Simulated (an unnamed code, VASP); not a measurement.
# InS (In2S2 bilayer, AB): VASP beside the unnamed code

Wanted: the spread between two codes on one cell, functional and k mesh. The structure shown is the start of the unnamed-code relaxation below; VASP solves that cell, so the two are compared at the walk's first step.

Calculated with the unnamed code; plane waves, with VASP 6.6.1 beside it; PBE with D3(BJ).

**1. Starting point**

The cell holds 8 atoms: 4 S and 4 In. Cell: a = 3.900 Å, b = 3.900 Å, c = 57.025 Å, α = 90.0°, β = 90.0°, γ = 120.0°. Vacuum lies along c.

**2. The unnamed code: relaxation, PBE with D3(BJ)**

The unnamed code runs on its default PAW (the set named soft_2) files.

The two programs are compared at the cell with which this relaxation starts, whose forces are those of its first step.

input.yaml reads:

```yaml
crystal:
  lattice:
    - [3.9, 0.0, 0.0]
    - [-1.95, 3.3774990748, 0.0]
    - [0.0, 0.0, 57.0251121992]
  atoms:
    - { symbol: S, position: [0.3333333333, 0.6666666667, 0.3857949446] }
    - { symbol: In, position: [0.0, 0.0, 0.4048440618] }
    - { symbol: In, position: [0.0, 0.0, 0.454646682] }
    - { symbol: S, position: [0.3333333333, 0.6666666667, 0.4736957992] }
    - { symbol: S, position: [0.6666666667, 0.3333333333, 0.5263042008] }
    - { symbol: In, position: [0.3333333333, 0.6666666667, 0.545353318] }
    - { symbol: In, position: [0.3333333333, 0.6666666667, 0.5951559382] }
    - { symbol: S, position: [0.6666666667, 0.3333333333, 0.6142050554] }
  periodic: [true, true, false]
kpoints:
  mp_grid: { grid: [12, 12, 1] }
hamiltonian:
  xc: pbe
  dispersion: d3bj
scf:
  occupations: { method: fermi_dirac, width: 0.05 }
  convergence: { dr2_threshold: 1.0e-09 }
relax:
  f_tol: 0.004
  max_steps: 90
  cell: {}
output:
  write_potential: true
  write_density: true
  volumetric_format: npy
```

On the command line:

```console
$ dft run input.yaml --threads 4 --pin off --max-ram 8192MiB --backend cpu --events-out ev --progress --plain --runs-dir out
```

Numbers of over 12 decimals in the logs are rounded to 6 here.

The log of the run:

```text
Warning: relax.cell: scf.convergence.dr2_threshold = 1e-9 eV is looser than the 1.50899039986e-10 eV advised for a relaxation that steers and ends on the stress (1e-10 eV for each atom of the cell: 8, times the square of relax.cell.stress_2d_tol = 0.05 N/m over 23.0 Å (the atoms' height at the walk's start and 5 Å past either face), 2.172e-2 GPa, over a crystal's default 0.05). What an SCF threshold leaves in a stress goes as its square root, and in the free energy as the threshold itself, and one threshold admits the most on a small cell: [figures from the program's tests cut] Set scf.convergence.dr2_threshold to 1.50899039986e-10 eV or tighter. [rest of the remark cut]
Engine: dft, x86_64-unknown-linux-gnu
Pseudopotentials: kind: paw
Pseudopotential: S, paw, valence charge 6, recommended cutoff 420 eV (normal), S.paw
Pseudopotential: In, paw, valence charge 13, recommended cutoff 420 eV (normal), In.paw
Functional definition: PBE
  parameter kappa = 0.804
  parameter beta = 0.066725
  exchange = pbe_x(kappa = kappa, mu = beta*pi^2/3)
  correlation = pbe_c(beta = beta)
Crystal: 8 atoms, lattice volume = 751.149 Å³
Basis set: ecut = 420 eV, 14891 PW (Γ), exchange–correlation on 54×54×768 points (8 copies of the dense FFT grid, shifted against one another)
Bands: 46, of which v1, the nominal top of the filled ones, is band 38 counted from 1 (37 counted from 0)
Symmetry: 6 space group operations
Space group: P3m1 (ITA 156), of the structure as read, at distance tolerance 9.1e-5 Å
k-points: 19 of 144 (time reversal used)
Non-local potential: S, projectors of the file, l = 0: 2, l = 1: 2, l = 2: 2
Non-local potential: In, projectors of the file, l = 0: 2, l = 1: 2, l = 2: 2, l = 3: 2
PAW form: soft (Blöchl's): semilocal exchange-correlation on the pseudo side does not see the compensation charge
PAW one-centre angular grid: S, 110 points (default); XC on 64 Gauss nodes
PAW one-centre angular grid: In, 590 points (default); XC on 64 Gauss nodes
Initial density: superposition of atomic densities (neutral atoms: chi_scale 0, normalization atom), corrected by the library's trained network
Initial wavefunctions: pseudopotential atomic-orbital guess
Functional: x = pbe(κ = 0.804, μ = 0.219515), c = pbe(β = 0.066725)
SCF iter   1: F=—  HF=-26005.664090 eV  |F-HF|=—  |Δ(HF+E_count)|=         —  Δρ=1.06e-3  dr2=2.73e-2  ethr=1.77e-3  ⟨swp⟩=14.2  Hψ=5737  notcnv=0
preconditioner: auto → Resta (q_TF=auto, 1.862 Å⁻¹)  ε∞=1.8  [insulator: Δε(μ)=1.104 eV  Ē_g=13.493 eV  σ=0.050 eV  W_gap=1.00  n_scr=38 (ndim 8)  ℏωp=11.8 eV  f_vac=0.708  D(μ)=0.00/eV (n_scr^D=0)  ε∞_Penn≈1.8  vacuum switching on, ρ_ref=1.3e-2 e/Å³]
SCF iter   2: F=—  HF=-26005.663841 eV  |F-HF|=—  |Δ(HF+E_count)|=   2.49e-4  Δρ=6.37e-4  dr2=3.37e-2  ethr=3.60e-5  ⟨swp⟩=3.5  Hψ=2016  notcnv=0  defer=64
SCF iter   3: F=—  HF=-26005.660744 eV  |F-HF|=—  |Δ(HF+E_count)|=   3.10e-3  Δρ=3.24e-4  dr2=5.72e-3  ethr=3.60e-5  ⟨swp⟩=2.5  Hψ=1117  notcnv=0  defer=64
SCF iter   4: F=—  HF=-26005.660519 eV  |F-HF|=—  |Δ(HF+E_count)|=   2.26e-4  Δρ=1.52e-4  dr2=1.85e-4  ethr=7.53e-6  ⟨swp⟩=2.4  Hψ=1051  notcnv=0  defer=64
SCF iter   5: F=—  HF=-26005.660959 eV  |F-HF|=—  |Δ(HF+E_count)|=   4.41e-4  Δρ=5.83e-5  dr2=3.19e-5  ethr=2.44e-7  ⟨swp⟩=3.3  Hψ=1973  notcnv=0  defer=64
SCF iter   6: F=—  HF=-26005.661030 eV  |F-HF|=—  |Δ(HF+E_count)|=   7.03e-5  Δρ=2.29e-5  dr2=2.86e-5  ethr=4.20e-8  ⟨swp⟩=2.9  Hψ=1788  notcnv=0  defer=64
SCF iter   7: F=—  HF=-26005.661029 eV  |F-HF|=—  |Δ(HF+E_count)|=   5.57e-7  Δρ=1.54e-5  dr2=1.81e-5  ethr=3.77e-8  ⟨swp⟩=2.8  Hψ=1243  notcnv=0  defer=64
SCF iter   8: F=—  HF=-26005.661033 eV  |F-HF|=—  |Δ(HF+E_count)|=   4.18e-6  Δρ=7.73e-6  dr2=3.00e-6  ethr=2.38e-8  ⟨swp⟩=1.5  Hψ=968  notcnv=0  defer=64
SCF iter   9: F=—  HF=-26005.661193 eV  |F-HF|=—  |Δ(HF+E_count)|=   1.60e-4  Δρ=3.15e-6  dr2=1.74e-7  ethr=3.95e-9  ⟨swp⟩=2.9  Hψ=1709  notcnv=0  defer=64
SCF iter  10: F=—  HF=-26005.661193 eV  |F-HF|=—  |Δ(HF+E_count)|=   3.31e-9  Δρ=2.00e-6  dr2=9.41e-8  ethr=2.28e-10  ⟨swp⟩=2.6  Hψ=1491  notcnv=0  defer=64
SCF iter  11: F=—  HF=-26005.661193 eV  |F-HF|=—  |Δ(HF+E_count)|=   6.96e-9  Δρ=5.30e-7  dr2=8.06e-9  ethr=1.24e-10  ⟨swp⟩=2.6  Hψ=1608  notcnv=0  defer=64
SCF iter  12: F=—  HF=-26005.661193 eV  |F-HF|=—  |Δ(HF+E_count)|=  3.75e-10  Δρ=1.92e-7  dr2=1.76e-9  ethr=1.06e-11  ⟨swp⟩=3.1  Hψ=1719  notcnv=0  defer=64
[...]
Initial wavefunctions: pseudopotential atomic-orbital guess (no wavefunctions were taken with the density)
iter 1 solved again at ethr=1.95e-7 eV; its pass at ethr=3.10e-3 eV (dr2=1.48e-4 eV) is discarded
SCF iter   1: F=—  HF=-26005.780047 eV  |F-HF|=—  |Δ(HF+E_count)|=         —  Δρ=9.38e-6  dr2=1.15e-7  ethr=1.95e-7  ⟨swp⟩=5.6  Hψ=9223  notcnv=0
SCF iter   2: F=—  HF=-26005.780035 eV  |F-HF|=—  |Δ(HF+E_count)|=   1.23e-5  Δρ=4.43e-6  dr2=2.36e-8  ethr=1.51e-10  ⟨swp⟩=4.2  Hψ=2904  notcnv=0
SCF iter   3: F=—  HF=-26005.780035 eV  |F-HF|=—  |Δ(HF+E_count)|=   3.13e-8  Δρ=7.48e-7  dr2=3.26e-9  ethr=3.11e-11  ⟨swp⟩=2.2  Hψ=1673  notcnv=0
SCF iter   4: F=—  HF=-26005.780035 eV  |F-HF|=—  |Δ(HF+E_count)|=   1.23e-9  Δρ=2.87e-7  dr2=3.10e-9  ethr=1.32e-12  ⟨swp⟩=17.9  Hψ=8269  notcnv=0
SCF iter   5: F=—  HF=-26005.780035 eV  |F-HF|=—  |Δ(HF+E_count)|=  1.16e-10  Δρ=1.47e-7  dr2=1.04e-9  ethr=4.08e-12  ⟨swp⟩=2.0  Hψ=1028  notcnv=0
SCF iter   6: F=-26005.780035 eV  HF=-26005.780035 eV  |F-HF|=1.71e-10  |Δ(HF+E_count)|=  2.69e-10  Δρ=6.10e-8  dr2=4.53e-11  ethr=1.32e-12  ⟨swp⟩=8.7  Hψ=5190  notcnv=0
SCF 6 converged in 6 iterations: F = -26005.780035 eV  dr2 = 4.53e-11
relax step   6: F+E_penalty+E_count = -26005.78003497 eV  Δ(F+E_penalty+E_count) = +4.926e-4 eV  max|allowed force component| = 1.567e-3 eV/Å  Δτ_max = 0.0000 Å  P = +0.018 N/m  Ω = 742.525 Å³  fix = [c, alpha, beta]  reactions: c +0.000 N/m  stress off target by 1.80e-2 N/m on what of the cell is left free  SCF on the basis re-selected at this cell (its energy is not comparable with the rows above)  (6 SCF iters)
basis re-selected at this cell: Δ(F+E_penalty+E_count) = +4.926e-4 eV, ΔP = -0.002 N/m vs the last step (what re-selecting the basis moved, of the pressure what is left beyond the Pulay correction that the steps carried, after the strain that the cell walked since its last selection, with what the two solves' SCF thresholds leave and, on support functions, any second-order correction that the steps lacked; it is no m [...]
WARN: The output density's exchange-correlation potential varies sharply where the density is thin. Do not read a vacuum level from v_tot or v_xc, or from such a field of the output density. On a cell that repeats whose density bears no net charge and no dipole along the vacuum's axis use v_es (v_loc + v_h of the components); under efield.dipole_correction with no amplitude use v_es + v_field, which holds any externa [...]
SCF converged after 6 iterations
Free energy (F): -26005.780035 eV
Harris-Foulkes:  -26005.780035 eV  (|F-HF|=1.71e-10)
Internal energy: -26005.780035 eV  (E = F + TS)
E sigma→0 (E₀):  -26005.780035 eV
Entropy (-TS):   -0.000000 eV (-0.000 meV/atom)
Fermi energy:    -5.350582 eV
--- Per-component energies (eV) ---
  E_band       = -1194.555088
  E_kinetic    = 1396.571931
  E_local      = -371755.368094  (includes V_loc(G=0)·N_el)
  E_nonlocal   = 1584.750287
  E_hartree    = 184780.407071
  E_xc         = -1247.277954
  E_vxc        = -743.824526  (∫ρ·V_xc dr)
  E_paw        = -19023.692502  (= ΣΔE_a)
  E_vpaw       = -1237.499009  (= ΣTr[D̂ρ^β])
  E_aug_tail   = 0.000111  (compensation charges beyond the density's cutoff)
  E_ewald      = 178260.789920
  E_disp       = -1.960804  (pairwise vdW)
  E_smearing   = -0.000000  (= −TS)
  E_closure    = 0.000000  (closes the sum)
  Σ components = -26005.780035   (vs F -26005.780035, Δ=0.00e0)
--- Forces (eV/Å), atoms counted from 1 ---
  atom   1  S      0.00000000     0.00000000    -0.00155008
  atom   2  In    -0.00000000    -0.00000000    -0.00094549
  atom   3  In    -0.00000000    -0.00000000    -0.00059851
  atom   4  S      0.00000000     0.00000000     0.00053641
  atom   5  S      0.00000000     0.00000000    -0.00063641
  atom   6  In    -0.00000000    -0.00000000     0.00066747
  atom   7  In    -0.00000000    -0.00000000     0.00095998
  atom   8  S      0.00000000     0.00000000     0.00156664
  max |Σ_I F_I| component: 1.16e-8 eV/Å
--- 2D stress c σ (N/m, compression-positive) ---
        0.018046      -0.000000       0.000000
       -0.000000       0.018046      -0.000000
        0.000000      -0.000000       0.000000
  P = ½ c Tr σ = 0.0180 N/m
--- Band table (eV; the first three rows and the last of 19) ---
  k-point 0: bands = [... 34 lower, -7.0570, -7.0570, -6.8230, -6.1347, -4.7371, -4.1729, -3.1497, -3.1070, ... 4 higher]
  k-point 1: bands = [... 34 lower, -7.1673, -7.1214, -6.6709, -6.1002, -4.3836, -3.9545, -2.8259, -2.7729, ... 4 higher]
  k-point 2: bands = [... 34 lower, -7.3589, -7.2929, -6.5651, -6.1363, -3.7959, -3.5804, -2.4909, -2.4438, ... 4 higher]
  k-point 18: bands = [... 34 lower, -7.8755, -7.7906, -7.3192, -7.2068, -3.7079, -3.6766, -2.8788, -2.8720, ... 4 higher]
  the weakly bound empty levels are not read free of the cell's end (no_gap_told)
--- Relaxed structure (5 steps of the walk, 5 accepted, 1 SCFs on fresh bases) ---
  F+E_penalty+E_count = -26005.78003497 eV   max|allowed force component| = 1.567e-3 eV/Å   (the final SCF, on the basis selected at the relaxed cell)
  cell:  # Å, volume = 742.5251 Å³
    - [3.877548, 0.0, 0]
    - [-1.938774, 3.358055, 0]
    - [0, 0, 57.0251121992]
  atoms:
    - { symbol: S, position: [0.333333, 0.666667, 0.384027] }
    - { symbol: In, position: [-1.850371707600888e-17, -3.238150488543893e-17, 0.404926] }
    - { symbol: In, position: [-1.850371707600888e-17, -3.238150488543893e-17, 0.453980] }
    - { symbol: S, position: [0.333333, 0.666667, 0.474747] }
    - { symbol: S, position: [0.666667, 0.333333, 0.525244] }
    - { symbol: In, position: [0.333333, 0.666667, 0.546022] }
    - { symbol: In, position: [0.333333, 0.666667, 0.595078] }
    - { symbol: S, position: [0.666667, 0.333333, 0.615976] }
```

Run time: 4 min. Hardware: 4 threads of Intel Xeon at 2.50GHz (Skylake/Cascade Lake), shared host; peak memory 1.5 GiB.

(Continued in part 2 of 2.)

[Lines on the potential files, build, host, timing and source positions are cut from VASP's logs without a mark.]

[Logs are printed without paths, hosts, clocks, repeated set-up lines and the standing remarks that a program may print on its own settings, such as how far it seeks lower states.]

[Hosts, paths, dates, database ids (printed as entryN), source tags and the programs' standing remarks are cut or masked in the printed files.]

[VASP runs that did not converge can be left out without a line of their own.]
